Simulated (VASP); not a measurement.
Output of a VASP run:

**OUTCAR**
```
 ion  position               nearest neighbor table
   1  0.000  0.000  0.000-   2 3.33   3 3.33   3 3.33   2 3.33   3 3.33   2 3.33
   2  0.333  0.667  0.213-   1 3.33   1 3.33   1 3.33
   3  0.667  0.333  0.787-   1 3.33   1 3.33   1 3.33
  LATTYP: Found a hexagonal cell.
 ALAT       =     4.7909495328
 C/A-ratio  =     1.8189908567
 Subroutine PRICEL returns:
 Original cell was already a primitive cell.
 Subroutine GETGRP returns: Found 12 space group operations
The static configuration has the point symmetry D_3d.
The dynamic configuration has the point symmetry D_3d.
 Subroutine INISYM returns: Found 12 space group operations
 Subroutine IBZKPT returns following result:
 Found     17 irreducible k-points:

 Following reciprocal coordinates:
            Coordinates               Weight
  0.000000  0.000000  0.000000      1.000000
  0.166667  0.000000  0.000000      6.000000
  0.333333  0.000000  0.000000      6.000000
  0.500000  0.000000  0.000000      3.000000
  0.166667  0.166667  0.000000      6.000000
  0.333333  0.166667  0.000000     12.000000
  0.333333  0.333333  0.000000      2.000000
  0.000000  0.000000  0.333333      2.000000
  0.166667  0.000000  0.333333      6.000000
  0.000000  0.166667  0.333333      6.000000
  0.333333  0.000000  0.333333      6.000000
  0.000000  0.333333  0.333333      6.000000
  0.500000  0.000000  0.333333      6.000000
  0.166667  0.166667  0.333333     12.000000
  0.333333  0.166667  0.333333     12.000000
 -0.166667  0.500000  0.333333     12.000000
  0.333333  0.333333  0.333333      4.000000
   k-points           NKPTS =     17   k-points in BZ     NKDIM =     17   number of bands    NBANDS=     18
   number of dos      NEDOS =    601   number of ions     NIONS =      3
   total plane-waves  NPLWV =  90720
   dimension x,y,z NGX =    36 NGY =   36 NGZ =   70
   dimension x,y,z NGXF=    72 NGYF=   72 NGZF=  140
   ions per type =               1   2
   PREC   = accura    normal or accurate (medium, high low for compatibility)
   ISTART =      0    job   : 0-new  1-cont  2-samecut
   ICHARG =      2    charge: 1-file 2-atom 10-const
   ISPIN  =      1    spin polarized calculation?
   LNONCOLLINEAR =      F non collinear calculations
   LSORBIT =      F    spin-orbit coupling
   INIWAV =      1    electr: 0-lowe 1-rand  2-diag
   ENCUT  =  520.0 eV  38.22 Ry    6.18 a.u.   8.91  8.91 16.20*2*pi/ulx,y,z
   NELM   =    100;   NELMIN=  2; NELMDL= -5     # of ELM steps
   EDIFF  = 0.1E-06   stopping-criterion for ELM
   LREAL  =      F    real-space projection
   NLSPLINE    = F    spline interpolate recip. space projectors
   LMAXMIX     =    4 max onsite mixed and CHGCAR
   VOSKOWN=      0    Vosko Wilk Nusair interpolation
   EDIFFG = 0.1E-05   stopping-criterion for IOM
   NSW    =      0    number of steps for IOM
   NBLOCK =      1;   KBLOCK =      1    inner block; outer block
   IBRION =     -1    ionic relax: 0-MD 1-quasi-New 2-CG
   NFREE  =      0    steps in history (QN), initial steepest desc. (CG)
   ISIF   =      2    stress and relaxation
   ISYM   =      2    0-nonsym 1-usesym 2-fastsym
   TEIN   =    0.0    initial temperature
   TEBEG  =    0.0;   TEEND  =   0.0 temperature during run
   SMASS  =  -3.00    Nose mass-parameter (am)
   PSTRESS=    0.0 pullay stress
   NELECT =      28.0000    total number of electrons
   EFERMI =   0.00;   METHOD = LEGACY
   ISMEAR =    -5;   SIGMA  =   0.20  broadening in eV -4-tet -1-fermi 0-gaus
   IALGO  =     38    algorithm
   LDIAG  =      T    sub-space diagonalisation (order eigenvalues)
   IMIX   =      4    mixing-type and parameters
     AMIX     =   0.40;   BMIX     =  1.00
     AMIX_MAG =   1.60;   BMIX_MAG =  1.00
     AMIN     =   0.10
   GGA     = RP    functional components
   VOSKOWN =     0    Vosko Wilk Nusair interpolation
   LHFCALC =     F    Hartree Fock is set to
   LHFONE  =     F    Hartree Fock one center treatment
   AEXX    =    0.0000 exact exchange contribution
...
```

OSZICAR:
```
       N       E                     dE             d eps       ncg     rms          rms(c)
DAV:   1     0.232057349080E+03    0.23206E+03   -0.11389E+04   612   0.128E+03
DAV:   2     0.139154803119E+02   -0.21814E+03   -0.21448E+03   742   0.308E+02
DAV:   3    -0.742258562327E+01   -0.21338E+02   -0.21202E+02   788   0.105E+02
DAV:   4    -0.821546665572E+01   -0.79288E+00   -0.79227E+00   820   0.271E+01
DAV:   5    -0.823086198583E+01   -0.15395E-01   -0.15394E-01   774   0.306E+00    0.312E+00
DAV:   6    -0.794275188916E+01    0.28811E+00   -0.71624E-01   742   0.544E+00    0.216E+00
DAV:   7    -0.793680359832E+01    0.59483E-02   -0.29074E-01   720   0.265E+00    0.124E+00
DAV:   8    -0.794426557902E+01   -0.74620E-02   -0.38599E-02   630   0.183E+00    0.268E-01
DAV:   9    -0.794438832876E+01   -0.12275E-03   -0.66141E-03   684   0.628E-01    0.111E-01
DAV:  10    -0.794472620126E+01   -0.33787E-03   -0.11559E-03   644   0.253E-01    0.461E-02
DAV:  11    -0.794479705264E+01   -0.70851E-04   -0.25917E-04   670   0.923E-02    0.174E-02
DAV:  12    -0.794479956620E+01   -0.25136E-05   -0.30200E-05   784   0.302E-02    0.701E-03
DAV:  13    -0.794480122788E+01   -0.16617E-05   -0.97044E-06   628   0.177E-02    0.100E-02
DAV:  14    -0.794480133463E+01   -0.10676E-06   -0.75476E-07   758   0.525E-03    0.367E-03
DAV:  15    -0.794480175676E+01   -0.42213E-06   -0.35610E-07   574   0.348E-03    0.155E-03
DAV:  16    -0.794480177643E+01   -0.19665E-07   -0.12871E-08   356   0.955E-04
   1 F= -.79448018E+01 E0= -.79448018E+01  d E =0.000000E+00
```

### OUTCAR
```
------------------------ aborting loop because EDIFF is reached ----------------------------------------
  FORCE on cell =-STRESS in cart. coord.  units (eV):
  Direction    XX          YY          ZZ          XY          YZ          ZX
  --------------------------------------------------------------------------------------
  Total       -0.0507255     -0.0507255     -0.0587647      0.0000000     -0.0000000     -0.0000000
  in kB       -0.4691488     -0.4691489     -0.5435022      0.0000000     -0.0000000     -0.0000000
  external PRESSURE =      -0.4939333 kB  Pullay stress =       0.0000000 kB
  volume of cell :      173.23
      direct lattice vectors                 reciprocal lattice vectors
     2.395474688 -4.149084049  0.000000000     0.208726898 -0.120508525  0.000000000
     2.395474688  4.149084049  0.000000000     0.208726898  0.120508525  0.000000000
     0.000000000  0.000000000  8.714693395     0.000000000  0.000000000  0.114748730
  FREE ENERGIE OF THE ION-ELECTRON SYSTEM (eV)
  ---------------------------------------------------
  free  energy   TOTEN  =        -7.9448017764 eV

  energy  without entropy=       -7.9448017764  energy(sigma->0) =       -7.94480178

 total charge

# of ion       s       p       d       tot
------------------------------------------
    1        1.507   0.435   9.836  11.777
    2        1.510   2.778   0.007   4.295
    3        1.510   2.778   0.007   4.295
--------------------------------------------------
tot          4.526   5.990   9.850  20.367

 Electric field gradients after diagonalization (V/A^2)
 (convention: |V_zz| > |V_xx| > |V_yy|)
----------------------------------------------------------------------
 ion       V_xx      V_yy      V_zz     asymmetry (V_yy - V_xx)/ V_zz
----------------------------------------------------------------------
   1     -13.986   -13.981    27.967       0.000
   2      10.797    10.797   -21.594       0.000
   3      10.797    10.797   -21.594       0.000
```
(Selected blocks of OUTCAR.)

File POSCAR:
```
PbI2
1
    2.3954746877    -4.1490840491     0.0000000000
    2.3954746877     4.1490840491     0.0000000000
    0.0000000000     0.0000000000     8.7146933951
Pb I
1 2
Direct
  0.0000000000   0.0000000000   0.0000000000
  0.3333330000   0.6666670000   0.2127638955
  0.6666670000   0.3333330000   0.7872361045
```

Question: Reconstruct the remaining input files.

Answer: This is not unique; one that fits is the input of the run itself, RPBE GGA, plane waves, VASP's PBE PAW potentials (set 64).

**INCAR**
```
GGA = RP
LWAVE = .False.
NEDOS = 601   ! DOS grid
ALGO = Normal   ! blocked Davidson
LREAL = .False.   ! projection in real space or not
LMAXMIX = 4   ! l cut-off of mixed one-centre charges
PREC = Accurate
NELM = 100   ! most electronic steps
LASPH = .True.   ! aspherical one-centre terms
ENCUT = 520   ! plane-wave cut-off (eV)
EDIFF = 1E-7
LEFG = .True.
SYSTEM = PbI2
ISIF = 2   ! forces and stress, cell fixed
LCHARG = .True.
ISMEAR = -5
LORBIT = 11   ! lm-projected
```

### KPOINTS
```
Automatic mesh
0
Gamma
  6 6 3
```

POTCAR, in this order: Pb_d I (PBE.64 set). Program: vasp_std.

Without a dispersion term in the relaxation, distances and binding between the weakly bound layers, chains or molecules are unreliable, and so is what depends on them.

The compound is PbI2 in the 1T layered structure. It was relaxed first, which changed the volume by +38 %.
